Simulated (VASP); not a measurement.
Given:

```xyz
9
Lattice="3.8812 0.0000 0.0000 -1.9406 3.3612 0.0000 0.0000 0.0000 24.7817" Properties=species:S:1:pos:R:3 pbc="T T T"
F      1.9406     1.1204     8.4140
F      0.0000     2.2408    11.6018
F      0.0000     0.0000    10.0109
F      0.0000     0.0000    14.7708
F      1.9406     1.1204    13.1799
F      0.0000     2.2408    16.3677
Cd     0.0000     2.2408     9.2205
Cd     0.0000     0.0000    12.3909
Cd     1.9406     1.1204    15.5613
```

Level of theory: PBE GGA, VASP's PBE PAW potentials (set 64) (plane waves; VASP). Numerical set-up: PREC = Normal, 450 eV cut-off, 6×6×1 Γ-centred mesh, Gaussian smearing of 0.050 eV, potentials F Cd.

Q: Predict the energy per atom (σ→0).

A: 
The energy per atom (σ→0) is -3.581 eV/atom.

The cell is a thin slab with vacuum, built from CdF2 (fluorite): (111) face.
